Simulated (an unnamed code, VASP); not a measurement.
# Cross-check of InP between VASP and the unnamed code, part 2 of 2

Aim: how closely do two programs agree when they are given the same cell, functional and k mesh? The cell is generated by rule, not measured, and may not be a known phase. Of the first pair: The structure shown is the start of the unnamed-code relaxation below; VASP solves that cell, so the two are compared at the walk's first step.

VASP 6.6.1 and the unnamed code.

So far: Starting point; the unnamed code: relaxation, r2SCAN; VASP: single point, r2SCAN, start cell, pair 1.

**3. VASP: single point, r2SCAN, start cell, pair 1 (continued)**

Level of this step: r2SCAN; plane waves and PAW (In_d, P); invented cell (VASP).

Numbers of over 12 decimals in the logs are rounded to 6 here.

Parts of OUTCAR (step 3):

```text
ion  position               nearest neighbor table
   1  0.000  0.000  0.000-   4 2.51   6 2.66   6 2.66   6 2.66
   2  0.333  0.667  0.333-   5 2.51   4 2.66   4 2.66   4 2.66
   3  0.667  0.333  0.667-   6 2.51   5 2.66   5 2.66   5 2.66
   4  0.000  0.000  0.250-   1 2.51   2 2.66   2 2.66   2 2.66
   5  0.333  0.667  0.583-   2 2.51   3 2.66   3 2.66   3 2.66
   6  0.667  0.333  0.917-   3 2.51   1 2.66   1 2.66   1 2.66

  LATTYP: Found a hexagonal cell.
 ALAT       =     4.3770000000
 C/A-ratio  =     2.2947559973

 Subroutine GETGRP returns: Found  6 space group operations
 (whereof  6 operations were pure point group operations)

The static configuration has the point symmetry C_3v.

 Found     24 irreducible k-points:

   k-points           NKPTS =     24   k-points in BZ     NKDIM =     24   number of bands    NBANDS=     33

   dimension x,y,z NGX =    30 NGY =   30 NGZ =   70
   dimension x,y,z NGXF=    60 NGYF=   60 NGZF=  140

   ENCUT  =  440.0 eV  32.34 Ry    5.69 a.u.   7.49  7.49 17.18*2*pi/ulx,y,z

   NELECT =      54.0000    total number of electrons

 k-points in reciprocal lattice and weights: Automatic mesh
   0.00000000  0.00000000  0.00000000       0.007
   0.16666667  0.00000000  0.00000000       0.042
   0.33333333  0.00000000  0.00000000       0.042
   0.50000000  0.00000000  0.00000000       0.021
   0.16666667  0.16666667  0.00000000       0.042
   0.33333333  0.16666667  0.00000000       0.083
   0.33333333  0.33333333  0.00000000       0.014
   0.00000000  0.00000000  0.25000000       0.014
   0.16666667  0.00000000  0.25000000       0.042
[...]
0.33333333  0.16666667  0.50000000       0.083
   0.33333333  0.33333333  0.50000000       0.014

 average (electrostatic) potential at core
       1-102.1912       2-102.1911       3-102.1911       4 -86.7084       5 -86.7084
       6 -86.7084

 E-fermi :   4.2838

 k-point     1 :       0.0000    0.0000    0.0000
  band No.  band energies     occupation
    ...
     23       3.1032      2.00000
     24       3.1032      2.00000
     25       3.9527      2.00000
     26       3.9527      2.00000
     27       4.0150      2.00000
     28       4.5526      0.00000
     29       5.3994      0.00000
     30       5.3994      0.00000
     31       8.1535      0.00000
     32       8.1535      0.00000
    ...

 k-point     2 :       0.1667    0.0000    0.0000
  band No.  band energies     occupation
    ...
     23       2.4188      2.00000
     24       2.5457      2.00000
     25       3.1448      2.00000
     26       3.5941      2.00000
     27       3.6959      2.00000
     28       5.9706      0.00000
     29       6.4145      0.00000
     30       6.4644      0.00000
     31       8.2485      0.00000
     32       8.3314      0.00000
    ...

 k-point     3 :       0.3333    0.0000    0.0000
  band No.  band energies     occupation
    ...
     23       1.9637      2.00000
     24       1.9999      2.00000
     25       2.8584      2.00000
     26       2.8819      2.00000
     27       3.0285      2.00000
     28       6.2836      0.00000
     29       6.5492      0.00000
     30       6.8929      0.00000
     31       7.3053      0.00000
     32       8.9953      0.00000
    ...

  Total       -6.7283670     -6.7283663      1.1265497      0.0000000      0.0000000      0.0000000
  in kB      -64.6879656    -64.6879591     10.8308910      0.0000000      0.0000000      0.0000000
  external PRESSURE =     -39.5150112 kB  Pullay stress =       0.0000000 kB

  energy-cutoff  :      440.00
  volume of cell :      166.65
      direct lattice vectors                 reciprocal lattice vectors
     4.377000000  0.000000000  0.000000000     0.228466987  0.131905483  0.000000000
    -2.188500000  3.790593000  0.000000000     0.000000000  0.263810966  0.000000000
     0.000000000  0.000000000 10.044147000     0.000000000  0.000000000  0.099560470

 POSITION                                       TOTAL-FORCE (eV/Angst)
 -----------------------------------------------------------------------------------
      0.00000      0.00000      0.00000        -0.000000      0.000000     -0.497760
     -0.00000      2.52706      3.34805         0.000000     -0.000000     -0.497760
      2.18850      1.26353      6.69610        -0.000000     -0.000000     -0.497760
      0.00000      0.00000      2.51104         0.000000     -0.000000      0.497760
     -0.00000      2.52706      5.85909         0.000000      0.000000      0.497760
      2.18850      1.26353      9.20714         0.000000     -0.000000      0.497760
 -----------------------------------------------------------------------------------
    total drift:                               -0.000000      0.000003      0.000472

  FREE ENERGIE OF THE ION-ELECTRON SYSTEM (eV)
  ---------------------------------------------------
  free  energy   TOTEN  =       -96.5369912435 eV

  energy  without entropy=      -96.5369912435  energy(sigma->0) =      -96.53699124

 total charge
# of ion       s       p       d       tot
------------------------------------------
    1        0.816   0.706   9.891  11.413
    2        0.816   0.706   9.891  11.413
    3        0.816   0.706   9.891  11.413
    4        1.025   1.461   0.000   2.486
    5        1.025   1.461   0.000   2.486
    6        1.025   1.461   0.000   2.486
--------------------------------------------------
tot          5.522   6.503  29.672  41.697

[... 3 further parts left out ...]
```

The run ends at a pressure of -3.95 GPa, with forces up to 0.50 eV/Å.

**4. Side by side**

Known differences besides the potentials themselves: VASP keeps PBE cores, the unnamed code makes them for the functional; fixed occupations in the unnamed code, narrow Gaussian smearing in VASP; the cutoff is 500 eV in the unnamed code and 440 eV in VASP. Total energies have different zeros and are not compared.

Forces (eV/Å; atoms numbered as in POSCAR):

```
atom       unnamed x, y, z          VASP x, y, z
 In1  0.000, 0.000, -0.506  0.000, 0.000, -0.498
 In2  0.000, 0.000, -0.506  0.000, 0.000, -0.498
 In3  0.000, 0.000, -0.506  0.000, 0.000, -0.498
  P4   0.000, 0.000, 0.506   0.000, 0.000, 0.498
  P5   0.000, 0.000, 0.506   0.000, 0.000, 0.498
  P6   0.000, 0.000, 0.506   0.000, 0.000, 0.498
```

The forces differ by 5.0 meV/Å r.m.s., which is 1.7 % of the r.m.s. force of 0.287 eV/Å (both taken over all components).

**5. The unnamed code: relaxation, r2SCAN**

This run makes the geometry at which the two programs are then compared. The cell compared in this pair holds 165.35 Å³, against 166.65 Å³ for the pair before.

The structure compared here is the end of the unnamed-code relaxation.

This is the run of step 2 again, met here at its other cell.

**6. VASP: single point, r2SCAN, cell relaxed in part, pair 2**

The same cell, functional and mesh now go to VASP, with its own data sets.

INCAR

```
SYSTEM = InP
PREC = Accurate
ENCUT = 550
EDIFF = 1E-06
NELM = 120
ISMEAR = 0
SIGMA = 0.01
LREAL = .FALSE.
ALGO = Normal
METAGGA = R2SCAN
LASPH = .TRUE.
NBANDS = 33
LORBIT = 11
LWAVE = .FALSE.
LCHARG = .FALSE.
ISIF = 2
GGA_COMPAT = .FALSE.
EFERMI = MIDGAP
LMIXTAU = .TRUE.
KPAR = 2
```

POSCAR

```
InP
1.0
    4.3770000000      0.0000000000      0.0000000000
   -2.1885000000      3.7905931924      0.0000000000
    0.0000000000      0.0000000000      9.9657197246
In P
3 3
Direct
    1.0000000000      1.0000000000      0.9963340978
    0.3333333333      0.6666666667      0.3296674312
    0.6666666667      0.3333333333      0.6630007645
    1.0000000000      1.0000000000      0.2536659022
    0.3333333333      0.6666666667      0.5869992355
    0.6666666667      0.3333333333      0.9203325688
```

KPOINTS

```
Automatic mesh
0
Gamma
6 6 4
0 0 0
```

Potentials, in the order of the species: In_d and P (PBE family, release 64).

Launch:

```bash
mpirun -np 2 vasp_std
```

Output:

```text
[banner, memory and clock lines left out]
running    2 mpi-ranks, on    1 nodes
[...]
[... a notice as in an earlier step ...]

 LDA part: xc-table for (None), standard interpolation
 POSCAR, INCAR and KPOINTS ok, starting setup
[...]
entering main loop
       N       E                     dE             d eps       ncg     rms          rms(c)
DAV:   1     0.428556113047E+03    0.42856E+03   -0.25754E+04  1584   0.193E+03
DAV:   2    -0.456337233244E+02   -0.47419E+03   -0.46592E+03  1593   0.467E+02
DAV:   3    -0.104469059287E+03   -0.58835E+02   -0.57782E+02  1980   0.182E+02
DAV:   4    -0.107313033002E+03   -0.28440E+01   -0.28359E+01  1924   0.406E+01
[...]
DAV:  18    -0.965886153364E+02   -0.24648E-02   -0.22568E-03  1609   0.320E-01    0.102E-01
DAV:  19    -0.965885791114E+02    0.36225E-04   -0.26714E-04  2248   0.114E-01    0.104E-01
DAV:  20    -0.965885792299E+02   -0.11858E-06   -0.47292E-06  1876   0.146E-02
   1 F= -.96588579E+02 E0= -.96588579E+02  d E =0.000000E+00
```

Hardware: 2 MPI ranks of Intel Xeon Platinum 8375C at 2.90GHz (Ice Lake), shared host.

OUTCAR, selected parts (step 6):

```text
  Total       -5.9368444     -5.9368444      0.1031384     -0.0000000      0.0000000     -0.0000000
  in kB      -57.5272818    -57.5272818      0.9993987     -0.0000000      0.0000000     -0.0000000
  external PRESSURE =     -38.0183883 kB  Pullay stress =       0.0000000 kB

 POSITION                                       TOTAL-FORCE (eV/Angst)
 -----------------------------------------------------------------------------------
      0.00000      0.00000      9.92919        -0.000000     -0.000000      0.004951
     -0.00000      2.52706      3.28537        -0.000000     -0.000000      0.004951
      2.18850      1.26353      6.60728        -0.000000     -0.000000      0.004951
      0.00000      0.00000      2.52796         0.000000     -0.000000     -0.004951
     -0.00000      2.52706      5.84987         0.000000     -0.000000     -0.004951
      2.18850      1.26353      9.17178         0.000000      0.000000     -0.004951
 -----------------------------------------------------------------------------------
    total drift:                                0.000000     -0.000000      0.000522

  FREE ENERGIE OF THE ION-ELECTRON SYSTEM (eV)
  ---------------------------------------------------
  free  energy   TOTEN  =       -96.5885792299 eV

  energy  without entropy=      -96.5885792299  energy(sigma->0) =      -96.58857923

[... 1 part as in an earlier step ...]

[... 2 further parts left out ...]
[key lines of the parts left out:]
E-fermi :   4.4484
```

The run ends at a pressure of -3.80 GPa, with forces up to 0.0050 eV/Å.

**7. Comparison**

What differs besides the data sets and the points named for the pairs above, as far as they apply: the cutoff is 500 eV in the unnamed code and 550 eV in VASP; the unnamed code's pressure holds a Pulay correction, VASP's none. Total energies have different zeros and are not compared.

The two programs side by side:

```
              quantity  unnamed  VASP  difference
        pressure (GPa)   -3.89  -3.80       -0.09
gap on the k mesh (eV)   0.429  0.421      +0.008
```

The largest component of a force difference here is 5 meV/Å. A gap on the mesh is an upper bound, since the band edges may lie between its points. VASP's last cycles still show a density residual of 1e-02, so its state may not be settled.

**8. What came out**

| Property | Result |
| --- | --- |
| r.m.s. force difference (single point, r2SCAN, start cell, pair 1) | 1.7 % of the r.m.s. force |
| difference in gap on the k mesh (single point, r2SCAN, cell relaxed in part, pair 2) | 0.0083 eV |

In words: The r.m.s. force difference is 1.7 % of the r.m.s. force (single point, r2SCAN, start cell, pair 1), within the 3 % picked in this series as the mark of a large difference. Such differences can come from data sets, numerical settings and the points named under the comparisons, not from the functional's error against experiment.

[Lines on the potential files, build, host, timing and source positions are cut from VASP's logs without a mark.]

[Logs are printed without paths, hosts, clocks, repeated set-up lines and the standing remarks that a program may print on its own settings, such as how far it seeks lower states.]

[Hosts, paths, dates, database ids (printed as entryN), source tags and the programs' standing remarks are cut or masked in the printed files.]

[VASP runs that did not converge can be left out without a line of their own.]
